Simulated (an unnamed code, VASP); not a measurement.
**Cross-check of Te2Pt between VASP and the unnamed code**

Wanted: the spread between two codes on one cell, functional and k mesh. The cell is taken from a series of runs on this material, whose earlier steps may have relaxed, scaled, displaced or heated it; both programs get it as it stands.

Main program and level: unnamed code; plane waves, with VASP 6.6.1 beside it; LDA.

## Step 1: Set-up

The cell holds 3 atoms: 1 Pt and 2 Te. Its edges and angles: a = 3.937 Å, b = 3.908 Å, c = 30.424 Å, α = 90.0°, β = 90.0°, γ = 120.2°. Vacuum lies along c.

## Step 2: unnamed code: zone-centre phonons, LDA, pair 1

The unnamed code runs on its PAW soft_1 files.

Second derivatives magnify differences that forces hide, and they need a tight electronic threshold.

The input, input.yaml:

```yaml
crystal:
  lattice:
    - [3.9374991884, 0.0, 0.0]
    - [-1.9687495942, 3.3758745813, 0.0]
    - [0.0, 0.0, 30.424]
  atoms:
    - { symbol: Pt, position: [0.0, 0.0, 0.328687878] }
    - { symbol: Te, position: [0.3344526331, 0.6689052662, 0.3741982919] }
    - { symbol: Te, position: [0.6655473669, 0.3310947338, 0.2831774641] }
  periodic: [true, true, false]
kpoints:
  mp_grid: { grid: [9, 9, 1] }
hamiltonian:
  xc: lda
  pseudopotentials: { kind: paw, paw: { folder: soft_1 }, xc_functional: pbe }
scf:
  occupations: { method: fixed }
output:
  eigenvalues: true
phonons:
  method: dfpt
```

On the command line:

```console
dft run input.yaml --threads 4 --pin off --max-ram 16384MiB --backend cpu --events-out ev --progress --plain --runs-dir out
```

Numbers of over 12 decimals in the logs are rounded to 6 here.

What it wrote:

```text
Warning: crystal.symmetry: narrowed to the stabiliser of the run's FFT grids — unitary ops 4 → 2. A phonons.method: dfpt run fills in the rows of the dynamical matrix that it does not solve by its symmetry operations, which is exact only for operations that map its FFT grids onto themselves: filled in by any other, the frequencies could depend on the order in which like atoms are typed, or, by more than the grids' own error, on where the crystal sits among the grids' points. Excluded: 2 operations. The run can therefore solve more perturbations, solve them on more k-points, or both, and cost more. [rest of the remark cut]
Engine: dft, aarch64-unknown-linux-gnu
Pseudopotentials: kind: paw
Pseudopotential: Pt, paw, valence charge 18, recommended cutoff 420 eV (normal), soft_1/Pt.paw
Pseudopotential: Te, paw, valence charge 16, recommended cutoff 420 eV (normal), soft_1/Te.paw
Functional definition: SPW92
  exchange = slater_x
  correlation = pw_c
Crystal: 3 atoms, lattice volume = 404.411 Å³
Basis set: ecut = 420 eV, 8021 PW (Γ), exchange–correlation on 54×54×432 points (8 copies of the dense FFT grid, shifted against one another)
Bands: 30, of which v1, the nominal top of the filled ones, is band 25 counted from 1 (24 counted from 0)
Symmetry: 4 space group operations
k-points: 25 of 81 (irreducible under 2 space group operations, time reversal used)
Non-local potential: Pt, projectors of the file, l = 0: 3, l = 1: 2, l = 2: 2, l = 3: 1
Non-local potential: Te, projectors of the file, l = 0: 2, l = 1: 2, l = 2: 2, l = 3: 1
PAW form: soft (Blöchl's): semilocal exchange-correlation on the pseudo side does not see the compensation charge
PAW frozen core: Pt, regenerated for the run's functional, and the local potential with it (the file was generated under x = pbe(κ = 0.804, μ = 0.219515), c = pbe(β = 0.066725))
PAW frozen core: Te, regenerated for the run's functional, and the local potential with it (the file was generated under x = pbe(κ = 0.804, μ = 0.219515), c = pbe(β = 0.066725))
PAW one-centre angular grid: Pt, 590 points (default); XC on 64 Gauss nodes
PAW one-centre angular grid: Te, 590 points (default); XC on 64 Gauss nodes
Initial density: superposition of atomic densities (neutral atoms: chi_scale 0, normalization atom)
Initial wavefunctions: pseudopotential atomic-orbital guess
Functional: x = slater, c = lda
SCF iter   1: F=—  HF=-25902.246219 eV  |F-HF|=—  |Δ(HF+E_count)|=         —  Δρ=2.58e-2  dr2=2.46e0  ethr=3.10e-3  ⟨swp⟩=7.2  Hψ=3584  notcnv=0  defer=72
preconditioner: auto → Resta (q_TF=auto, 1.926 Å⁻¹)  ε∞=2.0  [insulator: Δε(μ)=1.017 eV  Ē_g=8.677 eV  n_scr=48 (ndim 8)  ℏωp=8.7 eV  f_vac=0.772  ε∞_Penn≈2.0  vacuum switching on, ρ_ref=5.5e-3 e/Å³]
SCF iter   2: F=—  HF=-25901.992316 eV  |F-HF|=—  |Δ(HF+E_count)|=   2.54e-1  Δρ=1.38e-2  dr2=1.69e0  ethr=3.10e-3  ⟨swp⟩=4.0  Hψ=1962  notcnv=0  defer=75
SCF iter   3: F=—  HF=-25901.688984 eV  |F-HF|=—  |Δ(HF+E_count)|=   3.03e-1  Δρ=6.72e-3  dr2=9.04e-2  ethr=3.10e-3  ⟨swp⟩=3.1  Hψ=1312  notcnv=0  defer=74
SCF iter   4: F=—  HF=-25901.662998 eV  |F-HF|=—  |Δ(HF+E_count)|=   2.60e-2  Δρ=1.18e-3  dr2=3.14e-3  ethr=1.81e-4  ⟨swp⟩=3.3  Hψ=1386  notcnv=0  defer=75
SCF iter   5: F=—  HF=-25901.662611 eV  |F-HF|=—  |Δ(HF+E_count)|=   3.87e-4  Δρ=2.43e-4  dr2=1.63e-4  ethr=6.28e-6  ⟨swp⟩=3.3  Hψ=1736  notcnv=0  defer=75
SCF iter   6: F=—  HF=-25901.662593 eV  |F-HF|=—  |Δ(HF+E_count)|=   1.83e-5  Δρ=4.86e-5  dr2=2.02e-5  ethr=3.26e-7  ⟨swp⟩=4.5  Hψ=1899  notcnv=0  defer=75
SCF iter   7: F=—  HF=-25901.662589 eV  |F-HF|=—  |Δ(HF+E_count)|=   3.74e-6  Δρ=8.61e-6  dr2=3.37e-7  ethr=4.03e-8  ⟨swp⟩=2.6  Hψ=1094  notcnv=0  defer=75
SCF iter   8: F=—  HF=-25901.662697 eV  |F-HF|=—  |Δ(HF+E_count)|=   1.08e-4  Δρ=2.63e-6  dr2=6.50e-8  ethr=6.73e-10  ⟨swp⟩=3.9  Hψ=1615  notcnv=0  defer=75
SCF iter   9: F=—  HF=-25901.662697 eV  |F-HF|=—  |Δ(HF+E_count)|=  6.80e-10  Δρ=5.89e-7  dr2=2.78e-9  ethr=1.30e-10  ⟨swp⟩=2.6  Hψ=1124  notcnv=0  defer=75
SCF iter  10: F=-25901.662697 eV  HF=-25901.662697 eV  |F-HF|=5.09e-11  |Δ(HF+E_count)|=   2.14e-9  Δρ=1.13e-7  dr2=3.51e-11  ethr=1.00e-12  ⟨swp⟩=29.6  Hψ=9166  notcnv=0
SCF 1 converged in 10 iterations: F = -25901.662697 eV  dr2 = 3.51e-11
  greatest PAW one-centre occupation: 1.000 electrons in one spin orbital (limit 2), on the Pt atom at site 0 (counted from 0), in its partial waves of l = 0
DFPT response loops at Γ: preconditioner auto → none (the input reference at scf.mixing.eps_inf says where Resta's filter doesn't serve); β = 0.50; Broyden in place of MSR1
SCF converged after 10 iterations
Free energy (F): -25901.662697 eV
Harris-Foulkes:  -25901.662697 eV  (|F-HF|=5.09e-11)
Internal energy: -25901.662697 eV  (E = F + TS)
E sigma→0 (E₀):  -25901.662697 eV
Fermi energy:    -4.815134 eV
--- Per-component energies (eV) ---
  E_band       = -1609.272038
  E_kinetic    = 946.541081
  E_local      = -110744.660314  (includes V_loc(G=0)·N_el)
  E_nonlocal   = 353.525563
  E_hartree    = 54717.485918
  E_xc         = -476.056033
  E_vxc        = -477.626642  (∫ρ·V_xc dr)
  E_paw        = -18245.153034  (= ΣΔE_a)
  E_vpaw       = -1122.025114  (= ΣTr[D̂ρ^β])
  E_aug_tail   = 0.001224  (compensation charges beyond the density's cutoff)
  E_ewald      = 47544.831706
  E_core_change = 1.821192  (= ΣΔE_core)
  E_smearing   = -0.000000  (= −TS)
  E_closure    = 0.000000  (closes the sum)
  Σ components = -25901.662697   (vs F -25901.662697, Δ=0.00e0)
--- Band table (eV; the first three rows and the last of 25) ---
  k-point 0: bands = [... 21 lower, -6.9815, -5.7532, -4.9010, -4.8151, -2.3825, -2.3755, -1.0424 (-1.0426°), -0.8751, ... 1 higher]
  k-point 1: bands = [... 21 lower, -7.2108, -5.5274, -5.2923, -5.0245, -3.3120, -2.6054, -0.6832 (-0.6837°), -0.4619, ... 1 higher]
  k-point 2: bands = [... 21 lower, -7.7104, -6.0395, -5.5030, -5.3334, -4.1912, -2.8261, -0.7670 (-0.7669°), -0.0882, ... 1 higher]
  k-point 24: bands = [... 21 lower, -8.0292, -7.1138, -6.8837, -5.7239, -4.2284, -3.2595, -0.2344, 0.2453, ... 1 higher]
  ° read free of the cell's end (the report's vacuum.weakly_bound_levels)
--- Phonons (Γ-DFPT): 9 representative perturbations + reference, on 25 of 81 k-points (Σ response iterations 41) ---
  ASR residual: 3.898e-4 → 0.000e0 eV/Å²; symmetrization residual: 6.908e-5 eV/Å²
  The last average, over the group as it would stand without the narrowing to the FFT grids, took up to 1.490e-5 eV/Å² of the zone centre's force constants
  ASR residual per site (eV/Å²): 3.90e-4 1.46e-4 1.40e-4
  Γ frequencies (cm⁻¹): 0.00 0.00 0.00 134.20 135.08 159.95 186.30 187.13 188.67
  non-analytic LO–TO correction: not included (Born effective charges unavailable; polar crystals: no LO–TO splitting at Γ)
```

Run time: 1.7 min. Hardware: 4 threads of Arm Neoverse V2, shared host; peak memory 1.3 GiB.

In the SCF lines HF is the Harris–Foulkes energy and dr2 the Hartree energy of the density residual, in eV; the loop may stop once dr2 is under the threshold and the program's other checks hold. Hψ counts applications of the Hamiltonian.

(Part 1 of 3 ends here.)

[Lines on the potential files, build, host, timing and source positions are cut from VASP's logs without a mark.]

[Logs are printed without paths, hosts, clocks, repeated set-up lines and the standing remarks that a program may print on its own settings, such as how far it seeks lower states.]

[Hosts, paths, dates, database ids (printed as entryN), source tags and the programs' standing remarks are cut or masked in the printed files.]

[VASP runs that did not converge can be left out without a line of their own.]
